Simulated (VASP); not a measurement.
# InCNCl₂: constrained RPA: how the levels kept from screening move one pair's Coulomb integrals

InCNCl₂, molecule in box, 5 atoms in the cell. PBE, constrained RPA for the effective Coulomb interaction; PAW potentials N_GW, C_GW, In_d_GW, Cl_GW (PBE set).

Room added around the molecule (Å): 8; Target states: HOMO and LUMO; Empty bands asked for: 456; Cutoff of the response function (eV): 80.

## Input

INCAR.step1:
```
SYSTEM = InCNCl2
ALGO     = Normal         ! electronic algorithm
EDIFF    = 1E-7           ! SCF threshold, eV
ENCUT    = 420            ! plane-wave cutoff, eV
GGA      = PE             ! functional
ISMEAR   = -1             ! smearing method
LASPH    = .True.         ! aspherical terms in the spheres
LCHARG   = .False.        ! write CHGCAR
LWAVE    = .True.         ! write WAVECAR
NELM     = 150            ! most SCF steps
PREC     = Accurate       ! precision mode
SIGMA    = 0.02           ! smearing width, eV
```

INCAR.step2, as INCAR.step1 but for:
```
- NELM = 150
+ LOPTICS = .True.
+ NBANDS = 474
+ NELM = 40
+ NELMIN = 12
```

INCAR.step3:
```
SYSTEM = InCNCl2
ALGO     = CRPA           ! electronic algorithm
ENCUT    = 420            ! plane-wave cutoff, eV
ENCUTGW  = 80             ! cutoff of the response function
GGA      = PE             ! functional
ISMEAR   = -1             ! smearing method
LASPH    = .True.         ! aspherical terms in the spheres
LCHARG   = .False.        ! write CHGCAR
LOCALIZED_BASIS= BLOCH        
LWAVE    = .False.        ! write WAVECAR
NBANDS   = 476            ! bands
NTARGET_STATES= 18 19        
PREC     = Accurate       ! precision mode
PRECFOCK = Fast         
SIGMA    = 0.02           ! smearing width, eV
```

INCAR.step4, as INCAR.step3 but for:
```
+ NCRPA_BANDS = 18 19
```

INCAR.step5 to INCAR.step6 change the same tag again: NCRPA_BANDS = 17 18 19 20, 16 17 18 19 20 21.

KPOINTS:
```
k-points
0
Gamma
  1 1 1
```

POSCAR:
```
InCNCl2
1.0
   10.8800000000      0.0000000000      0.0000000000
    0.0000000000     11.8700000000      0.0000000000
    0.0000000000      0.0000000000     11.7500000000
N C In Cl
1 1 1 2
Direct
    0.6322012900      0.3368828900      0.6596978700
    0.5932215100      0.3904128100      0.5862595700
    0.5226057100      0.4870513900      0.4527531900
    0.3677987100      0.4188963800      0.3403021300
    0.5984696700      0.6631171100      0.4158595700
```

Commands (each step's output is kept before the next begins):
```
cat potpaw_PBE.64/N_GW/POTCAR potpaw_PBE.64/C_GW/POTCAR potpaw_PBE.64/In_d_GW/POTCAR potpaw_PBE.64/Cl_GW/POTCAR > POTCAR
cp INCAR.step1 INCAR
mpirun -np 4 vasp_std > vasp.out
cp INCAR.step2 INCAR
mpirun -np 4 vasp_std > vasp.out
cp INCAR.step3 INCAR
mpirun -np 4 vasp_std > vasp.out
rm WFULL*.tmp
cp INCAR.step4 INCAR
mpirun -np 4 vasp_std > vasp.out
rm WFULL*.tmp
cp INCAR.step5 INCAR
mpirun -np 4 vasp_std > vasp.out
rm WFULL*.tmp
cp INCAR.step6 INCAR
mpirun -np 4 vasp_std > vasp.out
```

## Result

- Smallest screened Coulomb mean in the table (eV): 5.95
- Largest (eV): 5.98

The same integrals with different levels kept from screening:

| Transitions left out of the screening | Number of target states | Screened Coulomb mean (eV) | Screened exchange between states (eV) | Bare exchange between states (eV) |
|---|---|---|---|---|
| nothing | 2 | 5.95 | 0.16 | 0.29 |
| HOMO and LUMO (bands 18 to 19) | 2 | 5.95 | 0.18 | 0.29 |
| HOMO-1 to LUMO+1 (bands 17 to 20) | 2 | 5.97 | 0.18 | 0.29 |
| HOMO-2 to LUMO+2 (bands 16 to 21) | 2 | 5.98 | 0.18 | 0.29 |

Target levels:

| Band | Energy (eV) | Occupation |
|---|---|---|
| 18 | -7.70 | 1.00 |
| 19 | -2.99 | 0.00 |

Limits: another level lies only 0.02 eV from the targets, so small changes of the settings can swap it in.

VASP 6.6.1 took 306 s on 4 cores (AMD EPYC 7R43 (Zen 3)), a shared host.
